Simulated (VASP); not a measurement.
Level of theory: PBEsol GGA, VASP's PBE PAW potentials (set 64) (plane waves; VASP 6.6.1).

Input for VASP

### POSCAR
```
Al2Au2
1
   -0.0000000000     2.1536642851     2.1536642851
    2.1536642851    -0.0000000000     2.1536642851
    7.6807221255     7.6807221255     0.9339350148
Au Al
2 2
Direct
  0.0197671360   0.0197671360   0.9851746480
  0.9802328640   0.9802328640   0.2648253520
  0.0069945720   0.0069945720   0.4947540710
  0.9930054280   0.9930054280   0.7552459290
```

### KPOINTS
```
k-points along high-symmetry lines
12
Line-mode
Reciprocal
  0.000000   0.000000   0.000000 ! GAMMA
  0.000000   0.000000  -0.500000 ! T

  0.000000   0.000000  -0.500000 ! T
 -0.328125   0.328125  -0.500000 ! H_2

 -0.343750   0.328125  -0.187500 ! H_0
  0.000000   0.500000   0.500000 ! L

  0.000000   0.500000   0.500000 ! L
  0.000000   0.000000   0.000000 ! GAMMA

  0.000000   0.000000   0.000000 ! GAMMA
 -0.335937   0.335937   0.000000 ! S_0

 -0.335937   0.328125  -0.343750 ! S_2
 -0.500000   0.000000  -1.000000 ! F

 -0.500000   0.000000  -1.000000 ! F
  0.000000   0.000000   0.000000 ! GAMMA
```

**INCAR**
```
SYSTEM = Al2Au2
PREC = Accurate
ENCUT = 400
EDIFF = 1E-7
NELM = 100
ALGO = Normal
LREAL = .FALSE.
LASPH = .TRUE.
ISMEAR = 0
SIGMA = 0.05
GGA = PS
LMAXMIX = 6
LWAVE = .FALSE.
LCHARG = .FALSE.
LORBIT = 11
ICHARG = 11
```

POTCAR, in this order: Au Al (PBE.64 set). Program: vasp_std. Read from the step before: CHGCAR.

Output of the run:

File OSZICAR:
```
       N       E                     dE             d eps       ncg     rms          rms(c)
DAV:   1     0.108507146650E+03    0.10851E+03   -0.11489E+04  3112   0.111E+03
DAV:   2    -0.167667929286E+02   -0.12527E+03   -0.12068E+03  3414   0.234E+02
DAV:   3    -0.199794506710E+02   -0.32127E+01   -0.31345E+01  3716   0.349E+01
DAV:   4    -0.200092176914E+02   -0.29767E-01   -0.29721E-01  3600   0.332E+00
DAV:   5    -0.200095150128E+02   -0.29732E-03   -0.29730E-03  3614   0.373E-01
DAV:   6    -0.200095203347E+02   -0.53219E-05   -0.53212E-05  3756   0.474E-02
DAV:   7    -0.200095204277E+02   -0.93038E-07   -0.93672E-07  3646   0.621E-03
   1 F= -.20009520E+02 E0= -.20008840E+02  d E =-.136065E-02
```

### OUTCAR
```
 val. band max:        8.5698784116   @ k =   0.0000   0.3182   0.3182

 cond. band min:       8.6376264902   @ k =  -0.2088   0.2088  -0.5000



 k-point     1 :       0.0000    0.0000    0.0000
  band No.  band energies     occupation
      1      -1.9818      2.00000
      2      -0.0103      2.00000
      3       0.7825      2.00000
      4       2.2834      2.00000
      5       3.7046      2.00000
      6       3.7046      2.00000
      7       3.7697      2.00000
      8       3.7697      2.00000
      9       3.7942      2.00000
     10       4.7077      2.00000
     11       4.7077      2.00000
     12       5.1929      2.00000
     13       5.1929      2.00000
     14       7.2148      2.00000
     15      10.3166      0.00000
     16      17.8423      0.00000
     17      17.8424      0.00000
     18      18.5906      0.00000

 k-point     2 :       0.0000    0.0000   -0.0455
  band No.  band energies     occupation
      1      -1.9769      2.00000
      2      -0.0469      2.00000
      3       0.8161      2.00000
      4       2.2912      2.00000
      5       3.7046      2.00000
      6       3.7046      2.00000
      7       3.7697      2.00000
      8       3.7697      2.00000
      9       3.7976      2.00000
     10       4.7077      2.00000
     11       4.7077      2.00000
     12       5.1929      2.00000
     13       5.1929      2.00000
     14       7.1656      2.00000
     15      10.3727      0.00000
     16      17.8423      0.00000
     17      17.8425      0.00000
     18      18.4686      0.00000

 k-point     3 :       0.0000    0.0000   -0.0909
  band No.  band energies     occupation
      1      -1.9622      2.00000
      2      -0.1410      2.00000
      3       0.9002      2.00000
      4       2.3148      2.00000
      5       3.7046      2.00000
      6       3.7046      2.00000
      7       3.7697      2.00000
      8       3.7697      2.00000
      9       3.8083      2.00000
     10       4.7077      2.00000
...
```

The density is held fixed in this step, so its total energy and stress have no physical meaning. This alloy is a metal: the band maximum and minimum printed above come only from the k-points on the path, and the space between them is no band gap. Unless said otherwise, spin-orbit coupling is left out, though it shifts the bands of the heavy elements here.

The structure was generated: Al2Au2 was put into an ordered model structure (R-3m), which need not be its known phase. It was relaxed first.
